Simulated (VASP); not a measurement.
A convergence study with VASP on Dy (hcp): one setting is varied, all else stays as given below, so the limit is that of these other settings.

```
Dy
1.0
    1.79500    -3.10903     0.00000
    1.79500     3.10903     0.00000
    0.00000     0.00000     5.65000
Dy
2
Direct
  0.33333   0.66667   0.25000
  0.66667   0.33333   0.75000
```

Method: PBE GGA, VASP's PBE PAW potentials (set 64) (plane waves; VASP). The tightest run used: 550 eV cut-off, 17×17×9 Monkhorst-Pack mesh, first-order Methfessel-Paxton smearing of 0.10 eV, potentials Dy_3.

The 4f electrons are frozen in the core of the lanthanide potential, so the 4f levels and their magnetism are missing.

The reference is 17×17×9 mesh, which took about 90 core-seconds. Costs are core time on shared hosts, one run each; read them as rough ratios.

### Question
Of the settings 1×1×1 mesh; 2×2×1 mesh; 3×3×2 mesh; 4×4×2 mesh; 5×5×3 mesh; 6×6×3 mesh; 7×7×4 mesh; 8×8×4 mesh; 9×9×5 mesh; 10×10×5 mesh; 11×11×6 mesh; 12×12×6 mesh; 13×13×7 mesh; 14×14×8 mesh; 15×15×8 mesh; 16×16×9 mesh; 17×17×9 mesh, which is the lowest that keeps the difference from the reference in E (eV/atom) within 0.002 from there on?

### Answer
10×10×5 mesh. That it cost more than the denser 11×11×6 mesh need not be timing noise alone: in a hexagonal cell, Monkhorst-Pack meshes with even in-plane divisions miss Γ and break the symmetry, which leaves more k-points to compute.
```csv
setting,difference in E (eV/atom),cost over the reference
1×1×1 mesh,1.0118,about 1/30
2×2×1 mesh,0.1198,about 1/20
3×3×2 mesh,0.0255,about 1/20
4×4×2 mesh,0.0181,about 1/10
5×5×3 mesh,0.0236,about 1/10
6×6×3 mesh,0.0009,about 1/6
7×7×4 mesh,0.0018,about 1/8
8×8×4 mesh,0.0042,about 1/4
9×9×5 mesh,0.0033,about 1/4
10×10×5 mesh,0.0007,within a factor of 2
11×11×6 mesh,0.0014,about 1/4
12×12×6 mesh,0.0014,within a factor of 2
13×13×7 mesh,0.0010,within a factor of 2
14×14×8 mesh,0.0004,within a factor of 2
15×15×8 mesh,0.0005,within a factor of 2
16×16×9 mesh,0.0002,within a factor of 2
17×17×9 mesh,0.0000,reference
```

Left out are rungs that failed or repeat a setting and relaxations that didn't move; long series are thinned to 24 rows.

The compound is Dy in the hcp structure. The cell was not relaxed at this level.
